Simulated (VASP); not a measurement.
These are HSE06 screened hybrid, VASP's PBE PAW potentials (set 64) (plane waves; VASP 6.6.1) values and carry that method's errors.

VASP ran on this input.

### INCAR
```
# general
SYSTEM  =Al35N35O
PREC    =Normal
ENCUT   =400
LREAL   =Auto   # projection in real space or not
LASPH   =T
ISYM    =0
NELECT  =287.0

# electronic loop
EDIFF   =1E-5   # SCF stop (eV)
NELM    =50   # most electronic steps
NELMIN  =4
ALGO    =Normal

# smearing
ISMEAR  =0   # Gaussian
SIGMA   =0.05   # width (eV)

# functional
GGA     =PE
LHFCALC =T
AEXX    =0.25
HFSCREEN=0.2   # 1/Angstrom
PRECFOCK=Fast

# spin
ISPIN   =2   # spin-polarised
MAGMOM  =71*0.0141
NUPDOWN =1

# ions
ISIF    =0

# output
LWAVE   =F
LCHARG  =F
LORBIT  =10
```

### KPOINTS
```
Automatic mesh
0
Gamma
1 1 1
0 0 0
```

POSCAR:
```
Al35N35O
20.0384050
  0.2342136341  -0.4056699132   0.0000000000
  0.2342136341   0.4056699132   0.0000000000
  0.0000000000   0.0000000000   0.5000000058
Al N O
35 35 1
Cart
  0.0784502528  -0.0452872353   0.1239738659
  0.0778435341   0.0453656667   0.0001239090
  0.0789139116  -0.0457011558   0.3755952057
  0.0789817112   0.0443305816   0.2510006975
  0.1559207723   0.0902349317   0.1250373128
  0.1562324040   0.1803842252   0.4999029110
  0.1563480654   0.0897059391   0.3748209054
  0.1561678760   0.1803496826   0.2502162415
  0.2343158647   0.2254609727   0.1252189729
  0.2338044175   0.3156022887   0.0001427546
  0.2344535826   0.2255347969   0.3749109288
  0.2347840437   0.3154232959   0.2504360400
  0.1561257654  -0.1798520949   0.1239487245
  0.1561659881  -0.0901098278   0.4942524197
  0.1560108585  -0.1792325133   0.3755915789
  0.2340747908  -0.0451373489   0.1232160286
  0.2346465331   0.0454868089   0.0008904603
  0.2331852663  -0.0456477661   0.3766778379
  0.2346043312   0.0450927454   0.2498637256
  0.3125608112   0.0907401428   0.1259944863
  0.3121221124   0.1799307766   0.0001204753
  0.3123109161   0.0900464962   0.3747252976
  0.3124664828   0.1808888690   0.2504264254
  0.2346863572  -0.3152350361   0.1254977346
  0.2343358761  -0.2256820210   0.0001171729
  0.2343957472  -0.3153862889   0.3750238338
  0.2340087988  -0.2241776069   0.2510115381
  0.3122195201  -0.1804668904   0.1250343452
  0.3128384586  -0.0899396534   0.0008924603
  0.3119832263  -0.1798623216   0.3748239412
  0.3124870390  -0.0897658099   0.2498666098
  0.3909746045  -0.0450914002   0.1259830506
  0.3904087828   0.0451408190   0.0001423285
  0.3902589293  -0.0449428614   0.3747073223
  0.3906903238   0.0452975907   0.2499823584
  0.0694900790  -0.0400006804   0.2162970714
  0.0783800375   0.0459966896   0.0950465465
  0.0759308307  -0.0438536570   0.4724689293
  0.0781613519   0.0452511754   0.3461973793
  0.1566811439   0.0896318573   0.2208773871
  0.1561432867   0.1803271046   0.0957893036
  0.1565329539   0.0902182204   0.4705455353
  0.1560064668   0.1802453474   0.3457239563
  0.2338258797   0.2251839956   0.2209558054
  0.2335718619   0.3149078022   0.0951233171
  0.2340584041   0.2253180485   0.4704464936
  0.2338719543   0.3154914146   0.3459786375
  0.1562340353  -0.1902480116   0.2162718528
  0.1567700278  -0.0897602457   0.0940325946
  0.1561004437  -0.1827214896   0.4724750615
  0.1562892153  -0.0900166300   0.3621763335
  0.2342565074   0.0456556778   0.0965267332
  0.2365991401  -0.0436848345   0.4730588031
  0.2344089690   0.0443413282   0.3447861531
  0.3120142469   0.0899079726   0.2214414846
  0.3114169666   0.1800957385   0.0951242227
  0.3122971597   0.0899304240   0.4705399534
  0.3120840817   0.1800600328   0.3459832789
  0.2346677851  -0.3152344496   0.2211127039
  0.2351757011  -0.2255405662   0.0950374122
  0.2340987020  -0.3155638965   0.4705777744
  0.2344145796  -0.2253605776   0.3462084911
  0.3120910397  -0.1795334241   0.2208678656
  0.3127713564  -0.0903418586   0.0965217304
  0.3125138079  -0.1799557486   0.4705389850
  0.3117094767  -0.0895502759   0.3447813408
  0.3899961406  -0.0451348591   0.2214357476
  0.3904960459   0.0451932095   0.0961654401
  0.3901661032  -0.0449092991   0.4705326683
  0.3905523606   0.0452216157   0.3457046897
  0.2452596359  -0.0386739090   0.2149081206
```

POTCAR, in this order: Al N O (PBE.64 set). Program: vasp_gam. Read from the step before: WAVECAR.

The cell is charged, with a uniform compensating background. The supercell is sampled at Γ alone, which is coarse: total energies, pressure and levels can be off, energies of defects by several tenths of an eV.

Q: Predict the energy per atom (σ→0).

A: 
```
Quantity                        Value
---------------------  --------------
energy per atom (σ→0)  -8.565 eV/atom
```

File OSZICAR:
```
...
DAV:   4    -0.608117734926E+03    0.70808E-02   -0.60108E-03   816   0.176E-01    0.125E+01
DAV:   5    -0.608115322399E+03    0.24125E-02   -0.92534E-04   796   0.744E-02    0.730E+00
DAV:   6    -0.608114505186E+03    0.81721E-03   -0.42362E-04   824   0.533E-02    0.422E+00
DAV:   7    -0.608114246166E+03    0.25902E-03   -0.95586E-05   784   0.268E-02    0.243E+00
DAV:   8    -0.608114162293E+03    0.83873E-04   -0.38789E-05   720   0.184E-02    0.139E+00
DAV:   9    -0.608114139156E+03    0.23137E-04   -0.16377E-05   504   0.117E-02    0.810E-01
DAV:  10    -0.608114133867E+03    0.52890E-05   -0.54886E-06   436   0.684E-03
   1 F= -.60811413E+03 E0= -.60811413E+03  d E =-.194342E-11  mag=     1.0000
```

The cell is a supercell with a defect, built from AlN (wurtzite): O_N-vac_Al, charge -1. The cell's shape comes from a PBE relaxation.
